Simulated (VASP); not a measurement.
All values below come from PBEsol GGA, VASP's PBE PAW potentials (set 64) (plane waves; VASP 6.6.1).

Gaps are without spin-orbit coupling.

```json
{
  "volume_per_atom": "29.49 Å³/atom",
  "band gap (over mesh and band path)": "0.49 eV",
  "smallest direct gap (over mesh and band path)": "0.49 eV"
}
```

Task: Which relaxed crystal gives these values?
(A) CsBr, Pm-3m (221)
(B) HfSiO4, I4_1/amd (141)
(C) Bi2CaMg2, P-3m1 (164)
(D) GaSe, R3m (160)

Result: C, Bi2CaMg2, P-3m1 (164)
